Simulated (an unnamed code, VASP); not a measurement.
**Ge10HCl (Cl-terminated Ge(111)): VASP beside the unnamed code**

One calculation is typed for both programs; each brings its own data sets and cutoff. How far apart do they land?

Program: the unnamed code. Level of theory: plane waves, with VASP 6.6.1 beside it; band structure at PBE. Results are calculated unless marked as measured.

### 1. Set-up

The cell holds 12 atoms: 10 Ge, 1 H and 1 Cl. Cell: a = 4.093 Å, b = 4.093 Å, c = 33.915 Å, α = 90.0°, β = 90.0°, γ = 60.0°. It derives from Ge. As first built, before any earlier steps moved the atoms: 10 layers of Ge at this functional's lattice, Cl on top and H below. Vacuum lies along c.

### 2. The unnamed code: band structure, PBE

The unnamed code runs on its default PAW (the set named soft_2) files.

The same path points are solved in both programs, so levels can be compared one by one.

The input, input.yaml:

```yaml
crystal:
  lattice:
    - [4.0934265367, 0.0, 0.0]
    - [2.0467132684, 3.5450113693, 0.0]
    - [0.0, 0.0, 33.9146422789]
  atoms:
    - { symbol: Ge, position: [0.33333333, 0.33333333, 0.2830745395] }
    - { symbol: Ge, position: [0.66666667, 0.66666667, 0.3063304673] }
    - { symbol: Ge, position: [0.66666667, 0.66666667, 0.3799167125] }
    - { symbol: Ge, position: [0.0, 0.0, 0.4046672559] }
    - { symbol: Ge, position: [0.0, 0.0, 0.4786689879] }
    - { symbol: Ge, position: [0.33333333, 0.33333333, 0.5035419428] }
    - { symbol: Ge, position: [0.33333333, 0.33333333, 0.5775240526] }
    - { symbol: Ge, position: [0.66666667, 0.66666667, 0.6024193719] }
    - { symbol: Ge, position: [0.66666667, 0.66666667, 0.6763006081] }
    - { symbol: Ge, position: [0.0, 0.0, 0.6997112726] }
    - { symbol: H, position: [0.33333333, 0.33333333, 0.236661524] }
    - { symbol: Cl, position: [0.0, 0.0, 0.7642001949] }
hamiltonian:
  xc: pbe
  pseudopotentials: { kind: paw }
kpoints:
  mp_grid: { grid: [9, 9, 1] }
  band_path:
    path:
      - [0.0, 0.0, 0.0]
      - [0.0, -0.03846, 0.0]
      - [0.0, -0.07692, 0.0]
      - [0.0, -0.15385, 0.0]
      - [0.0, -0.19231, 0.0]
      - [0.0, -0.26923, 0.0]
      - [0.0, -0.30769, 0.0]
      - [0.0, -0.34615, 0.0]
      - [0.0, -0.42308, 0.0]
      - [0.0, -0.46154, 0.0]
      - [0.0, -0.5, 0.0]
      - [0.02564, -0.48718, 0.0]
      - [0.05128, -0.47436, 0.0]
      - [0.10256, -0.44872, 0.0]
      - [0.12821, -0.4359, 0.0]
      - [0.17949, -0.41026, 0.0]
      - [0.20513, -0.39744, 0.0]
      - [0.25641, -0.37179, 0.0]
      - [0.28205, -0.35897, 0.0]
      - [0.30769, -0.34615, 0.0]
      - [0.33333, -0.33333, 0.0]
      - [0.30769, -0.30769, 0.0]
      - [0.25641, -0.25641, 0.0]
      - [0.23077, -0.23077, 0.0]
      - [0.20513, -0.20513, 0.0]
      - [0.15385, -0.15385, 0.0]
      - [0.12821, -0.12821, 0.0]
      - [0.07692, -0.07692, 0.0]
      - [0.05128, -0.05128, 0.0]
      - [0.0, 0.0, 0.0]
    npoints: 1
scf:
  occupations: { method: gaussian, width: 0.03 }
  n_extra_bands: 12
efield:
  axis: 3
  dipole_correction: true
  ramp_width: 0.04
output:
  forces: true
  eigenvalues: true
```

The run is started by

```sh
$ dft run input.yaml --threads 4 --pin off --max-ram 9216MiB --backend cpu --events-out ev --progress --plain --runs-dir out
```

Numbers of over 12 decimals in the logs are rounded to 6 here.

What it wrote:

```text
scf.n_extra_bands = 12 over 74 filled bands (N_el = 148.0): the run solves 86 bands
Engine: dft, aarch64-unknown-linux-gnu
Pseudopotentials: kind: paw
Pseudopotential: Ge, paw, valence charge 14, recommended cutoff 420 eV (normal), Ge.paw
Pseudopotential: H, paw, valence charge 1, recommended cutoff 420 eV (normal), H.paw
Pseudopotential: Cl, paw, valence charge 7, recommended cutoff 420 eV (normal), Cl.paw
Functional definition: PBE
  parameter kappa = 0.804
  parameter beta = 0.066725
  exchange = pbe_x(kappa = kappa, mu = beta*pi^2/3)
  correlation = pbe_c(beta = beta)
Crystal: 12 atoms, lattice volume = 492.144 Å³
Basis set: ecut = 420 eV, 9533 PW (Γ), exchange–correlation on 60×60×480 points (8 copies of the dense FFT grid, shifted against one another)
Bands: 86, of which v1, the nominal top of the filled ones, is band 74 counted from 1 (73 counted from 0)
Symmetry: 6 space group operations
Space group: P3m1 (ITA 156), of the structure as read, at distance tolerance 7.9e-5 Å
k-points: 12 of 81 (time reversal used)
Non-local potential: Ge, projectors of the file, l = 0: 2, l = 1: 2, l = 2: 3, l = 3: 1
Non-local potential: H, projectors of the file, l = 0: 2, l = 1: 1
Non-local potential: Cl, projectors of the file, l = 0: 2, l = 1: 2, l = 2: 2
PAW form: soft (Blöchl's): semilocal exchange-correlation on the pseudo side does not see the compensation charge
PAW one-centre angular grid: Ge, 590 points (default); XC on 64 Gauss nodes
PAW one-centre angular grid: H, 110 points (default); XC on 64 Gauss nodes
PAW one-centre angular grid: Cl, 110 points (default); XC on 64 Gauss nodes
Initial density: superposition of atomic densities (neutral atoms: chi_scale 0, normalization atom), corrected by the library's trained network
Initial wavefunctions: pseudopotential atomic-orbital guess
Functional: x = pbe(κ = 0.804, μ = 0.219515), c = pbe(β = 0.066725)
SCF iter   1: F=—  HF=-44046.034011 eV  |F-HF|=—  |Δ(HF+E_count)|=         —  Δρ=1.43e-3  dr2=4.01e-2  ethr=1.77e-3  p=-0.140 e·Å  D=-5.14e-2 V/Å  ΔV_dip=1.74 eV  dr2_dipole=1.94e-2  V_vac-E_F(+/−)=6.18/4.43 eV  ⟨swp⟩=6.6  Hψ=3717  notcnv=0  defer=9
efield: sawtooth ramp at fractional position 0.9804 (placed from the atoms, in the widest stretch of the axis that holds none; the zero of the levels goes with the place), width 0.0400; the density the first Hamiltonian is built on has a dipole p = -0.140 e·Å; the dipole correction subtracts the counter field D = -5.14e-2 V/Å, which shifts the + side's vacuum level by +1.74 eV against the − side's; the planar-averaged density in the ramp window peaks in size at 8.3e-6 e/Å³
preconditioner: auto → LDOS  [metal: Δε(μ)=0.000 eV  Ē_g=21.182 eV  σ=0.030 eV  W_gap=0.00  n_scr=114 (ndim 8)  ℏωp=20.4 eV  f_vac=0.446  D(μ)=0.93/eV (n_scr^D=6)  β→1.0]
SCF iter   2: F=—  HF=-44046.044286 eV  |F-HF|=—  |Δ(HF+E_count)|=   1.03e-2  Δρ=1.66e-3  dr2=1.04e-1  ethr=2.71e-5  p=-0.083 e·Å  D=-3.06e-2 V/Å  ΔV_dip=1.04 eV  dr2_dipole=4.69e-2  V_vac-E_F(+/−)=5.70/4.66 eV  ⟨swp⟩=3.0  Hψ=2225  notcnv=0  defer=73
SCF iter   3: F=—  HF=-44046.027126 eV  |F-HF|=—  |Δ(HF+E_count)|=   1.72e-2  Δρ=5.13e-4  dr2=9.69e-3  ethr=2.71e-5  p=-0.139 e·Å  D=-5.11e-2 V/Å  ΔV_dip=1.73 eV  dr2_dipole=9.39e-4  V_vac-E_F(+/−)=6.04/4.31 eV  ⟨swp⟩=3.1  Hψ=1415  notcnv=0  defer=73
SCF iter   4: F=—  HF=-44046.025619 eV  |F-HF|=—  |Δ(HF+E_count)|=   1.51e-3  Δρ=1.31e-4  dr2=4.77e-4  ethr=6.55e-6  p=-0.129 e·Å  D=-4.75e-2 V/Å  ΔV_dip=1.61 eV  dr2_dipole=1.99e-5  V_vac-E_F(+/−)=6.02/4.41 eV  ⟨swp⟩=2.0  Hψ=1371  notcnv=0  defer=68
SCF iter   5: F=—  HF=-44046.025542 eV  |F-HF|=—  |Δ(HF+E_count)|=   7.66e-5  Δρ=5.53e-5  dr2=8.44e-5  ethr=3.22e-7  p=-0.130 e·Å  D=-4.77e-2 V/Å  ΔV_dip=1.62 eV  dr2_dipole=5.14e-6  V_vac-E_F(+/−)=6.00/4.38 eV  ⟨swp⟩=2.3  Hψ=1328  notcnv=0  defer=68
SCF iter   6: F=—  HF=-44046.025667 eV  |F-HF|=—  |Δ(HF+E_count)|=   1.24e-4  Δρ=1.83e-5  dr2=1.50e-6  ethr=5.70e-8  p=-0.129 e·Å  D=-4.76e-2 V/Å  ΔV_dip=1.61 eV  dr2_dipole=7.29e-8  V_vac-E_F(+/−)=6.00/4.39 eV  ⟨swp⟩=2.8  Hψ=1213  notcnv=0  defer=68
SCF iter   7: F=—  HF=-44046.025667 eV  |F-HF|=—  |Δ(HF+E_count)|=   7.60e-7  Δρ=5.47e-6  dr2=2.15e-7  ethr=1.01e-9  p=-0.130 e·Å  D=-4.76e-2 V/Å  ΔV_dip=1.62 eV  dr2_dipole=2.90e-8  V_vac-E_F(+/−)=6.00/4.39 eV  ⟨swp⟩=3.0  Hψ=1938  notcnv=0  defer=68
SCF iter   8: F=-44046.025668 eV  HF=-44046.025668 eV  |F-HF|=5.20e-9  |Δ(HF+E_count)|=   5.91e-8  Δρ=1.40e-6  dr2=2.14e-8  ethr=6.76e-11  p=-0.130 e·Å  D=-4.76e-2 V/Å  ΔV_dip=1.62 eV  dr2_dipole=2.07e-9  V_vac-E_F(+/−)=6.00/4.39 eV  ⟨swp⟩=12.2  Hψ=4195  notcnv=0
SCF 1 converged in 8 iterations: F = -44046.025668 eV  dr2 = 2.14e-8
  greatest PAW one-centre occupation: 0.998 electrons in one spin orbital (limit 2), on the Ge atom at site 9 (counted from 0), in its partial waves of l = 2
NSCF: frozen V_eff on 30 k-points
efield: sawtooth ramp at fractional position 0.9804 (kept from the solve that this one continues, or follows in the run), width 0.0400; the density the first Hamiltonian is built on has a dipole p = -0.130 e·Å; the dipole correction subtracts the counter field D = -4.76e-2 V/Å, which shifts the + side's vacuum level by +1.62 eV against the − side's; the planar-averaged density in the ramp window peaks in size at 5.2e-6 e/Å³
SCF converged after 8 iterations
Free energy (F): -44046.025668 eV
Harris-Foulkes:  -44046.025668 eV  (|F-HF|=5.20e-9)
Internal energy: -44046.025208 eV  (E = F + TS)
E sigma→0 (E₀):  -44046.025438 eV
Entropy (-TS):   -0.000459 eV (-0.038 meV/atom)
Fermi energy:    1.573111 eV
Dipole field:    D = -0.047581 V/Å  (p = -0.129408 e·Å, saw-weighted, corrected)
Work function:   Φ+ = 6.0038 eV   Φ− = 4.3901 eV
Levels:          The Fermi level and band energies are counted from a zero that moves with the ramp; work functions are not
--- Per-component energies (eV) ---
  E_band       = -2487.745464
  E_kinetic    = 1279.847302
  E_local      = -204606.074117  (includes V_loc(G=0)·N_el)
  E_nonlocal   = 4212.620030
  E_hartree    = 100261.133085
  E_xc         = -866.871925
  E_vxc        = -772.945155  (∫ρ·V_xc dr)
  E_paw        = -20856.963721  (= ΣΔE_a)
  E_vpaw       = -3123.968693  (= ΣTr[D̂ρ^β])
  E_aug_tail   = 0.002195  (compensation charges beyond the density's cutoff)
  E_efield     = 0.003079  (sawtooth field / dipole correction)
  E_vefield    = 0.478109  (∫n·V_field dr)
  E_ewald      = 76530.278864
  E_smearing   = -0.000459  (= −TS)
  E_closure    = 0.000000  (closes the sum)
  Σ components = -44046.025668   (vs F -44046.025668, Δ=0.00e0)
--- Forces (eV/Å), atoms counted from 1 ---
  atom   1  Ge     0.00000000     0.00000000    -0.11701687
  atom   2  Ge    -0.00000000    -0.00000000     0.01723153
  atom   3  Ge     0.00000000     0.00000000     0.01381031
  atom   4  Ge    -0.00000000    -0.00000000     0.01740784
  atom   5  Ge    -0.00000000     0.00000000     0.00697982
  atom   6  Ge    -0.00000000    -0.00000000    -0.01460258
  atom   7  Ge     0.00000000     0.00000000    -0.02476698
  atom   8  Ge    -0.00000000    -0.00000000    -0.01454380
  atom   9  Ge     0.00000000     0.00000000    -0.00712904
  atom  10  Ge    -0.00000000    -0.00000000     0.05657051
  atom  11  H     -0.00000000    -0.00000000     0.19319993
  atom  12  Cl    -0.00000000     0.00000000    -0.12708963
  max |Σ_I F_I| component: 5.11e-5 eV/Å
--- Band table (eV; the first three rows and the last of 12) ---
  k-point 0: bands = [... 70 lower, 1.3006, 1.3006, 1.5351, 1.5721, 1.5721, 1.6859, 1.8239, 2.0864, ... 8 higher]
  k-point 1: bands = [... 70 lower, 0.7122, 0.8812, 1.0999, 1.3788, 2.6155, 2.7421, 2.8687, 3.0424, ... 8 higher]
  k-point 2: bands = [... 70 lower, 0.2573, 0.5346, 0.6705, 0.9550, 2.5310, 3.0210, 3.1609, 3.2643, ... 8 higher]
  k-point 11: bands = [... 70 lower, -0.7909, -0.7287, -0.5389, -0.2988, 3.3176, 3.5161, 3.5978, 4.1745, ... 8 higher]
```

Wall time 42 s (4 threads of Arm Neoverse V1, shared host); peak memory 1.6 GiB; 2.8 min of CPU time.

In the SCF lines HF is the Harris–Foulkes energy and dr2 the Hartree energy of the density residual, in eV; the loop may stop once dr2 is under the threshold and the program's other checks hold. Hψ counts applications of the Hamiltonian.

(Continued in part 2 of 2.)

[Lines on the potential files, build, host, timing and source positions are cut from VASP's logs without a mark.]

[Logs are printed without paths, hosts, clocks, repeated set-up lines and the standing remarks that a program may print on its own settings, such as how far it seeks lower states.]

[Hosts, paths, dates, database ids (printed as entryN), source tags and the programs' standing remarks are cut or masked in the printed files.]
